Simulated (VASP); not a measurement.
# FeSb (P1) in VASP: a series of runs, part 2 of 2

VASP 6.6.1. Earlier steps stand in the parts before.

### 3 Single point, PBE, collinear spin, antiferromagnetic start

Input file INCAR:

```
SYSTEM = FeSb
  PREC = Accurate
  ENCUT = 600
  EDIFF = 1E-6
  ISMEAR = -1
  SIGMA = 0.1
  LREAL = .False.
  LASPH = .True.
  NELM = 200
  ALGO = Normal
  ISIF = 2
  LWAVE = .False.
  LCHARG = .True.
  ISPIN = 2
  MAGMOM = 4 -4 4 -4 0 0 0 0
  LORBIT = 11
  LMAXMIX = 4
  GGA = PE
  LELF = .True.
  LVHAR = .True.
  NBANDS = 40
  GGA_COMPAT = .False.
```

Input file KPOINTS:

```
regular mesh
0
Gamma
  1 1 1
  0 0 0
```

Input file POSCAR:

```
FeSb
1.0
    5.4355980000      0.0000000000      0.0000000000
    0.0000000000      5.4059840000      0.0000000000
    0.0000000000      0.0000000000      5.4149000000
Fe Sb
4 4
Direct
    0.0092665700      0.0241362400      0.0140477200
    0.0089546500      0.5242904600      0.5133517800
    0.5073914000      0.0237079200      0.5158753900
    0.5149411200      0.5217910600      0.0189995500
    0.5082497000      0.5176495600      0.5137578700
    0.5131579200      0.0192793200      0.0176028200
    0.0074836900      0.5191058600      0.0187643800
    0.0129719900      0.0190160500      0.5210617900
```

Potentials or basis: VASP PAW PBE potentials, release 64 (Fe, Sb).

On the command line:

```
$ cat potpaw_PBE.64/Fe/POTCAR potpaw_PBE.64/Sb/POTCAR > POTCAR
$ mpirun -np 1 vasp_gam > vasp.out
```

OUTCAR:

```text
SYSTEM = FeSb
   PREC = Accurate
   ENCUT = 600
   EDIFF = 1E-6
   ISMEAR = -1
   LREAL = .False.
   LASPH = .True.
   NELM = 200
   ISIF = 2
   ISPIN = 2
   LORBIT = 11
   GGA = PE

 ion  position               nearest neighbor table
   1  0.009  0.024  0.014-   8 2.67   7 2.68   6 2.70   7 2.73   6 2.74   8 2.75
   2  0.009  0.524  0.513-   8 2.67   7 2.68   5 2.71   5 2.72   8 2.73   7 2.74
   3  0.507  0.024  0.516-   5 2.67   8 2.69   6 2.70   6 2.72   5 2.74   8 2.75
   4  0.515  0.522  0.019-   7 2.68   5 2.68   6 2.69   6 2.72   5 2.74   7 2.76
   5  0.508  0.518  0.514-   3 2.67   4 2.68   2 2.71   2 2.72   3 2.74   4 2.74
   6  0.513  0.019  0.018-   4 2.69   1 2.70   3 2.70   4 2.72   3 2.72   1 2.74
   7  0.007  0.519  0.019-   1 2.68   4 2.68   2 2.68   1 2.73   2 2.74   4 2.76
   8  0.013  0.019  0.521-   1 2.67   2 2.67   3 2.69   2 2.73   1 2.75   3 2.75

  LATTYP: Found a simple orthorhombic cell.
 ALAT       =     5.4059840000
 B/A-ratio  =     1.0016492835
 C/A-ratio  =     1.0054780036

  Lattice vectors:

 A1 = (   0.0000000000,   5.4059840000,   0.0000000000)
 A2 = (   0.0000000000,   0.0000000000,   5.4149000000)
 A3 = (   5.4355980000,   0.0000000000,   0.0000000000)

Analysis of symmetry for initial positions (statically):
=====================================================================
 Subroutine PRICEL returns:
 Original cell was already a primitive cell.

 Routine SETGRP: Setting up the symmetry group for a
 simple orthorhombic supercell.

 Subroutine GETGRP returns: Found  1 space group operations
 (whereof  1 operations were pure point group operations)
 out of a pool of  8 trial point group operations.

The static configuration has the point symmetry C_1 .

Analysis of symmetry for dynamics (positions and initial velocities):
=====================================================================
 Subroutine PRICEL returns:
 Original cell was already a primitive cell.

 Routine SETGRP: Setting up the symmetry group for a
[... 208 lines left out ...]

 spin component 2

 k-point     1 :       0.0000    0.0000    0.0000
  band No.  band energies     occupation
      1      -4.4935      1.00000
      2      -1.7356      1.00000
      3      -1.6515      1.00000
      4      -1.6220      1.00000
      5       2.5073      1.00000
      6       2.5215      1.00000
[... 30 lines left out ...]
     37       9.1609      0.00000
     38       9.1859      0.00000
 [bands above 38 left out]

------------------------ aborting loop because EDIFF is reached ----------------------------------------

  FORCE on cell =-STRESS in cart. coord.  units (eV):
  Direction    XX          YY          ZZ          XY          YZ          ZX
  --------------------------------------------------------------------------------------
  -------------------------------------------------------------------------------------
  Total        7.4354900     10.1566866      8.2543557      0.0688643      0.1403647      0.0613674
  in kB       74.8699684    102.2704360     83.1153490      0.6934135      1.4133701      0.6179246
  external PRESSURE =      86.7519178 kB  Pullay stress =       0.0000000 kB

 VOLUME and BASIS-vectors are now :
 -----------------------------------------------------------------------------
  energy-cutoff  :      600.00
  volume of cell :      159.12
      direct lattice vectors                 reciprocal lattice vectors
     5.435598000  0.000000000  0.000000000     0.183972398  0.000000000  0.000000000
     0.000000000  5.405984000  0.000000000     0.000000000  0.184980200  0.000000000
     0.000000000  0.000000000  5.414900000     0.000000000  0.000000000  0.184675617

 POSITION                                       TOTAL-FORCE (eV/Angst)
 -----------------------------------------------------------------------------------
      0.05037      0.13048      0.07607         0.068195      0.020130     -0.063916
      0.04867      2.83431      2.77975        -0.192662      0.118822     -0.185433
      2.75798      0.12816      2.79341        -0.038064     -0.022014      0.083671
      2.79901      2.82079      0.10288         0.154627     -0.128131      0.155292
      2.76264      2.79841      2.78195        -0.091405     -0.006087     -0.035556
      2.78932      0.10422      0.09532        -0.024443     -0.003496     -0.091365
      0.04068      2.80628      0.10161         0.001884      0.037798     -0.016150
      0.07051      0.10280      2.82150         0.121868     -0.017020      0.153456
 -----------------------------------------------------------------------------------
    total drift:                               -0.000475      0.000111      0.000194

  FREE ENERGIE OF THE ION-ELECTRON SYSTEM (eV)
  ---------------------------------------------------
  free  energy   TOTEN  =       -34.8556034666 eV

  energy  without entropy=      -34.2535585727  energy(sigma->0) =      -34.55458102

 total charge

# of ion       s       p       d       tot
------------------------------------------
    1        0.129   0.602   6.027   6.757
    2        0.128   0.602   6.027   6.756
    3        0.128   0.602   6.026   6.757
    4        0.129   0.602   6.027   6.757
    5        1.066   1.380   0.047   2.493
    6        1.066   1.379   0.047   2.493
    7        1.066   1.381   0.047   2.494
    8        1.066   1.380   0.047   2.494
--------------------------------------------------
tot          4.778   7.927  24.296  37.002

 magnetization (x)

# of ion       s       p       d       tot
------------------------------------------
    1        0.005   0.052   3.159   3.215
    2       -0.005  -0.053  -3.160  -3.217
    3        0.005   0.052   3.161   3.217
    4       -0.005  -0.052  -3.158  -3.215
    5       -0.007  -0.008   0.001  -0.015
    6        0.007   0.006  -0.001   0.013
    7       -0.007  -0.008   0.001  -0.015
    8        0.007   0.007  -0.001   0.014
--------------------------------------------------
tot         -0.000  -0.004   0.001  -0.003
```

OSZICAR:

```text
N       E                     dE             d eps       ncg     rms          rms(c)
DAV:   1     0.498120797154E+03    0.49812E+03   -0.23511E+04   160   0.157E+03
[... 13 lines left out ...]
DAV:  57    -0.348556192380E+02    0.76563E-05   -0.75699E-05   248   0.429E-02    0.290E-02
DAV:  58    -0.348556234293E+02   -0.41913E-05   -0.12071E-05   176   0.225E-02    0.293E-02
DAV:  59    -0.348556176747E+02    0.57546E-05   -0.82892E-05   264   0.574E-02    0.243E-02
DAV:  60    -0.348555976248E+02    0.20050E-04   -0.48082E-04   256   0.110E-01    0.236E-02
DAV:  61    -0.348556068161E+02   -0.91913E-05   -0.78953E-05   216   0.586E-02    0.225E-02
DAV:  62    -0.348556037991E+02    0.30170E-05   -0.13614E-05   152   0.257E-02    0.227E-02
DAV:  63    -0.348556034666E+02    0.33256E-06   -0.10562E-06   112   0.646E-03
   1 F= -.34855603E+02 E0= -.34554581E+02  d E =-.602045E+00  mag=    -0.0062
```

Wall time 6.6 min (1 thread of AMD EPYC 7R13, shared host); peak memory 0.37 GiB.

What came out:

- Free energy: -34.8556 eV
- Pressure: 8.7 GPa
- Largest force: 0.293 eV/Å
- Band gap on the k mesh: 0.22 eV
- Net moment: -0.01 μB per cell
- Site moments: Fe +3.21, -3.22, +3.22, -3.21; Sb -0.01, +0.01 μB
- Valence electrons inside the program's atomic spheres: Fe 6.76; Sb 2.49

Forces on the atoms (eV/Å):
```
Fe   0.068  0.020 -0.064
Fe  -0.193  0.119 -0.185
Fe  -0.038 -0.022  0.084
Fe   0.155 -0.128  0.155
Sb  -0.091 -0.006 -0.036
Sb  -0.024 -0.003 -0.091
Sb   0.002  0.038 -0.016
Sb   0.122 -0.017  0.153
```

Stress tensor (GPa, compression positive):
```
 7.49  0.07  0.06
 0.07 10.23  0.14
 0.06  0.14  8.31
```

Caveat: the k points lie up to 1.16 Å⁻¹ apart; spin-orbit coupling is left out, which moves the levels of the heavy elements. A k mesh can miss the band edges.
